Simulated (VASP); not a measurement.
# SrGaSiH in VASP: further runs, part 2 of 2

VASP 6.6.1. Earlier steps stand in the parts before.

### 3 Single point, PBE

Input file INCAR:

```
SYSTEM = SrGaSiH
PREC     = Accurate       ! precision mode
ENCUT    = 520            ! plane-wave cutoff, eV
EDIFF    = 1E-6           ! SCF threshold, eV
ISMEAR   = 1              ! smearing method
SIGMA    = 0.15           ! smearing width, eV
LREAL    = .FALSE.        ! projectors in reciprocal space
LASPH    = .TRUE.         ! aspherical terms in the spheres
NELM     = 100            ! most SCF steps
ALGO     = Fast           ! electronic algorithm
ISIF     = 2              ! what is computed and relaxed
LWAVE    = .FALSE.        ! write WAVECAR
LCHARG   = .TRUE.         ! write CHGCAR
GGA      = PE             ! functional
LELF     = .TRUE.         ! ELF
LVHAR    = .TRUE.       
NBANDS   = 54             ! bands
```

Input file KPOINTS:

```
Automatic mesh
0
G
  4 4 1
  0 0 0
```

Input file POSCAR:

```
SrGaSiH
1.0
   -4.0398250000      0.0000000000      0.0000000000
   -2.1497700000      3.7412660000      0.0000000000
    0.0000000000      0.0000000000    -22.3638230000
Sr Ga H Si
3 3 3 3
Direct
    0.0488282830      0.9167963465      0.8326099701
    0.0760245663      0.7980509806      0.6143369137
    0.9757840830      0.7450071714      0.3928507662
    0.3590142670      0.2527941077      0.9380086312
    0.2446006194      0.2156604208      0.7187604731
    0.3296754030      0.1094070831      0.5002492195
    0.1120122205      0.3901497514      0.8622025850
    0.4910217908      0.1709461450      0.6015284149
    0.2225081691      0.2077328904      0.4133312985
    0.6462235748      0.6299105704      0.9525719283
    0.6593590423      0.6246909469      0.7299549366
    0.6988730877      0.4584667329      0.5068303393
```

Potentials or basis: VASP PAW PBE potentials, release 64 (Sr_sv, Ga_d, H, Si).

The run is started by

```console
> cat potpaw_PBE.64/Sr_sv/POTCAR potpaw_PBE.64/Ga_d/POTCAR potpaw_PBE.64/H/POTCAR potpaw_PBE.64/Si/POTCAR > POTCAR
> mpirun -np 1 vasp_std > vasp.out
```

OUTCAR:

```text
SYSTEM = SrGaSiH
   PREC = Accurate
   ENCUT = 520
   EDIFF = 1E-6
   ISMEAR = 1
   LREAL = .FALSE.
   LASPH = .TRUE.
   NELM = 100
   ISIF = 2
   GGA = PE

 ion  position               nearest neighbor table
   1  0.049  0.917  0.833-   7 2.26   7 2.28   5 3.13  11 3.14   4 3.32  11 3.36   4 3.38  10 3.40
                             4 3.43  11 3.51  10 3.66   5 3.73  10 3.78   5 3.81   2 4.90
   2  0.076  0.798  0.614-   8 2.11   8 2.39   8 2.86   5 3.22   5 3.24  12 3.25   6 3.28  11 3.32
                            11 3.37  12 3.45  12 3.53   6 3.65   6 3.66   5 3.74  11 4.03   1 4.90
   3  0.976  0.745  0.393-   9 2.07   9 2.68   9 2.72  12 3.26   6 3.31   6 3.38   6 3.54  12 3.60
                            12 3.71   2 4.98
   4  0.359  0.253  0.938-  10 2.36  10 2.45  10 2.53   1 3.32   1 3.38   1 3.43
[... 798 lines left out ...]
    -4.039825000  0.000000000  0.000000000    -0.247535475 -0.142236435  0.000000000
    -2.149770000  3.741266000  0.000000000     0.000000000  0.267289201  0.000000000
     0.000000000  0.000000000-22.363823000     0.000000000  0.000000000 -0.044715074

 POSITION                                       TOTAL-FORCE (eV/Angst)
 -----------------------------------------------------------------------------------
     -2.16816      3.42998    -18.62034         0.719118      0.061356     -0.153641
     -2.02275      2.98572    -13.73892        -0.412535     -0.276179      0.244982
     -5.54359      2.78727     -8.78565        -0.263243      1.336193     -0.272173
     -1.99380      0.94577    -20.97746         0.106459      0.965845      0.209840
     -1.45176      0.80684    -16.07423        -2.898100     -0.081429      0.430153
     -1.56703      0.40932    -11.18749        -2.116253     -0.444437      0.224740
     -1.29124      1.45965    -19.28215        -0.420407     -0.415205     -0.400865
     -2.35114      0.63956    -13.45248         1.287869      0.337284     -0.133784
     -1.34547      0.77718     -9.24367        -0.306684     -1.690812      0.218331
     -3.96479      2.35666    -21.30315        -0.000167     -0.731436      0.028523
     -4.00664      2.33714    -16.32458         2.175717     -0.046937     -0.340804
     -3.80892      1.71525    -11.33466         2.128225      0.985757     -0.055302
 -----------------------------------------------------------------------------------
    total drift:                                0.001391     -0.001316     -0.008788

  FREE ENERGIE OF THE ION-ELECTRON SYSTEM (eV)
  ---------------------------------------------------
  free  energy   TOTEN  =       -39.5612863993 eV

  energy  without entropy=      -39.5452701946  energy(sigma->0) =      -39.55594766
```

Run time: 9 min. Hardware: 1 thread of Intel Xeon 6975P-C (Granite Rapids), shared host; peak memory 0.49 GiB.

What came out:

* Free energy: -39.5613 eV
* Largest force: 2.931 eV/Å
* Band gap on the k mesh: none (metal or under the smearing width)

Forces in eV/Å, atoms in the order of the input:
```
Sr   0.719  0.061 -0.154
Sr  -0.413 -0.276  0.245
Sr  -0.263  1.336 -0.272
Ga   0.106  0.966  0.210
Ga  -2.898 -0.081  0.430
Ga  -2.116 -0.444  0.225
H   -0.420 -0.415 -0.401
H    1.288  0.337 -0.134
H   -0.307 -1.691  0.218
Si   0.000 -0.731  0.029
Si   2.176 -0.047 -0.341
Si   2.128  0.986 -0.055
```

Caveat: the k mesh is coarse (spacing up to 0.45 Å⁻¹), so the values aren't converged.

### 4 Single point, PBE

Input file INCAR:

```
  ALGO = Fast
  EDIFF = 1E-6
  ENCUT = 520
  GGA = PE
  ISIF = 2
  ISMEAR = 1
  LASPH = T
  LCHARG = F
  LREAL = F
  LWAVE = F
  NBANDS = 54
  NELM = 100
  PREC = Accurate
  SIGMA = 0.15
```

Input file KPOINTS:

```
k-points
0
Gamma
  4 4 1
```

Input file POSCAR:

```
SrGaSiH
1.0
   -4.0398250000      0.0000000000      0.0000000000
   -2.1497700000      3.7412660000      0.0000000000
    0.0000000000      0.0000000000    -22.3638230000
Sr Ga H Si
3 3 3 3
Direct
    0.0534104251      0.9118595149      0.8338079317
    0.0910136232      0.7983369800      0.6139880467
    0.9711224407      0.7484578750      0.3922902180
    0.3475047009      0.2539033578      0.9385076067
    0.2443110313      0.2192030719      0.7192091442
    0.3401999264      0.1048511386      0.5008217960
    0.1001395250      0.4190517328      0.8788901611
    0.4659734514      0.1178697265      0.5939095923
    0.1820286439      0.1970685859      0.4027899434
    0.6488655714      0.6339257888      0.9541658419
    0.6344026323      0.6308439443      0.7276131635
    0.6806147622      0.4530551958      0.5029566278
```

The run is started by

```console
> cat potpaw_PBE.64/Sr_sv/POTCAR potpaw_PBE.64/Ga_d/POTCAR potpaw_PBE.64/H/POTCAR potpaw_PBE.64/Si/POTCAR > POTCAR
> mpirun -np 1 vasp_std > vasp.out
```

It took 9.7 min on 1 thread of Intel Xeon 6975P-C (Granite Rapids), shared host; peak memory 0.49 GiB.

Results (log left out):

```
Free energy            : -40.0364 eV
Largest force          : 2.384 eV/Å
Band gap on the k mesh : none (metal or under the smearing width)
```

Forces on the atoms (eV/Å):
```
Sr   0.526  0.322 -0.081
Sr   0.172 -0.177  0.361
Sr  -0.196  1.214 -0.528
Ga  -1.012  0.674 -0.956
Ga  -2.226  0.845  0.111
Ga  -1.210 -0.046 -0.244
H    0.552 -0.167  1.015
H    0.835  0.291  0.047
H   -0.325 -1.425  0.523
Si   0.426 -0.869 -0.076
Si   1.411 -1.083 -0.385
Si   1.048  0.421  0.213
```

Levels at points of the mesh, in eV from the Fermi level:
| k point | band 39 | band 40 | band 41 | band 42 | band 43 | band 44 | band 45 | band 46 |
| --- | --- | --- | --- | --- | --- | --- | --- | --- |
| (0.00, 0.00, 0.00) | -0.40 | -0.39 | 0.04 | 0.15 | 0.30 | 0.53 | 0.71 | 0.86 |
| (0.50, 0.00, 0.00) | -1.98 | -1.47 | -1.20 | -1.02 | -0.11 | 0.01 | 0.62 | 0.81 |
| (0.00, 0.50, 0.00) | -1.40 | -1.31 | -1.24 | -0.72 | 0.26 | 0.48 | 0.92 | 1.28 |
| (0.50, 0.50, 0.00) | -2.06 | -1.66 | -1.38 | -0.59 | -0.18 | 0.30 | 0.71 | 0.95 |

Caveat: the k mesh is coarse (spacing up to 0.45 Å⁻¹), so the values aren't converged.
